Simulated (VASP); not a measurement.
```yaml
crystal:
  lattice:
    - [0.00000, 2.57346, 2.67584]
    - [2.52879, 0.00000, 2.67584]
    - [2.52879, 2.57346, 0.00000]
  atoms:
    - { symbol: Mg, position: [0.00000, 0.00000, 0.00000] }
    - { symbol: S, position: [0.48796, 0.51204, 0.51204] }
```

The base run (VASP): PBE GGA, plane waves, VASP's PBE PAW potentials (set 64). Numerical set-up: 400 eV cut-off, 8×8×8 Γ-centred mesh, Gaussian smearing of 0.050 eV, potentials Mg S.

One setting is varied; ΔE counts from the base run. The base run took about 9 core-seconds. The timings are rough (shared machines, no repeats); factors under 2 mean little.

Pressures at a finite cut-off, here 400 eV, hold a Pulay part, which wasn't tested here.

```csv
setting,cost over the base run,electronic steps,ΔE (meV/atom),pressure (GPa)
PREC = Low,within a factor of 2,12,0.1,2.33
PREC = Normal,within a factor of 2,12,0.0,2.35
LASPH = .FALSE.,within a factor of 2,12,0.0,2.35
PREC = Single,within a factor of 2,12,0.1,2.35
base run,reference,12,0.0,2.36
ADDGRID = .TRUE.,within a factor of 2,12,0.0,2.35
LREAL = Auto,within a factor of 2,12,-0.2,2.35
```

Left out are runs that failed, have no time on record or changed the cell.

The compound is MgS in the rock salt structure. The cell was not relaxed at this level, it is distorted from the ideal structure.
